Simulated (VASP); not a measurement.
A convergence study with VASP on Al3Sc (L1_2): one setting is varied, all else stays as given below, so the limit is that of these other settings.

```
Al3Sc
1.0
    4.10000     0.00000     0.00000
    0.00000     4.10000     0.00000
    0.00000     0.00000     4.10000
Sc Al
1 3
Direct
  0.00000   0.00000   0.00000
  0.00000   0.50000   0.50000
  0.50000   0.00000   0.50000
  0.50000   0.50000   0.00000
```

Computed with PBE GGA, VASP's PBE PAW potentials (set 64) (plane waves; VASP). The tightest run used: 550 eV cut-off, 12×12×12 Monkhorst-Pack mesh, first-order Methfessel-Paxton smearing of 0.10 eV, potentials Sc_sv Al.

```tsv
setting	E (eV/atom)	pressure (GPa)	irreducible k-points
1×1×1 mesh	-3.6538	9.44	1
2×2×2 mesh	-5.0524	-0.87	1
3×3×3 mesh	-4.7799	0.42	4
```

Q: These are the cheaper rows. Estimate the results at 12×12×12 mesh, and how far the last row shown lies from them.

A: 
```tsv
quantity	tightest run	last row shown is off by
E (eV/atom)	-4.8244	0.0445
pressure (GPa)	0.39	0.03
```

The compound is Al3Sc in the L1_2 structure. The cell was not relaxed at this level.
